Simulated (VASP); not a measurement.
A 63-atom supercell of Ge (diamond) holds Ge vacancy in charge state -1. Its energy is computed twice, with the total moment held at 1 and at 3 μB, each time with the atoms fixed where a PBE relaxation left them. Level of theory: HSE06 screened hybrid, VASP's PBE PAW potentials (set 64) (plane waves; VASP 6.6.1). Run with PREC = Normal, LREAL = Auto, ISYM = 0, NELECT = 253.0, EDIFF = 1E-5, 400 eV cut-off, 1×1×1 Γ-centred mesh, Gaussian smearing of 0.050 eV, potentials Ge.

The cell is charged, with a uniform compensating background. The supercell is sampled at Γ alone, which is coarse: total energies, pressure and levels can be off, energies of defects by several tenths of an eV.

Q: Which spin state lies lower, and by how much?

A: The state with 1 μB lies lower, by 0.10 eV in this cell at Γ. That is less than the possible sampling error, so the order isn't settled for an isolated vacancy.

The cell is a supercell with a defect, built from Ge (diamond). The cell's shape comes from a PBE relaxation.
